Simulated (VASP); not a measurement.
## SiNi₂ (space group P6_3/mmc): computed properties

All values below come from r2SCAN meta-GGA, VASP's PBE PAW potentials (set 64) (plane waves; VASP 6.6.1).

* **space group**: P6_3/mmc (194)
* **cell**: a = 3.8726 Å, b = 3.8726 Å, c = 4.9162 Å, α = 90.00°, β = 90.00°, γ = 120.00°
* **volume per atom**: 10.64 Å³/atom
* **band gap (over mesh and band path)**: none (metal, semimetal or under 0.01 eV)
* **density**: 7.57 g/cm³

Ni$_{2}$Si has the hexagonal space group P6₃/mmc (No. 194), Pearson symbol hP6. Cell: a = 3.8726 Å, b = 3.8726 Å, c = 4.9162 Å, α = 90.00°, β = 90.00°, γ = 120.00°. Si on 2d is coordinated by 3 Ni at 2.236 Å and 8 Ni at 2.458–2.551 Å. Ni1 on 2c is surrounded by 3 Si at 2.236 Å and 2 Si at 2.458 Å and 6 Ni at 2.551 Å. Ni2 on 2a has 8 Ni at 2.458–2.551 Å and 6 Si at 2.551 Å. (Neighbours: up to the widest gap in distance over summed covalent radii, below 1.35, at either atom; cation-cation and far metal-metal contacts left out.)

The structure comes from a computed database's SiNi2 entry (P6_3/mmc); how it stands against other phases isn't given here. The cell was not relaxed at this level. The run is not spin-polarised, so no magnetic state was tried.
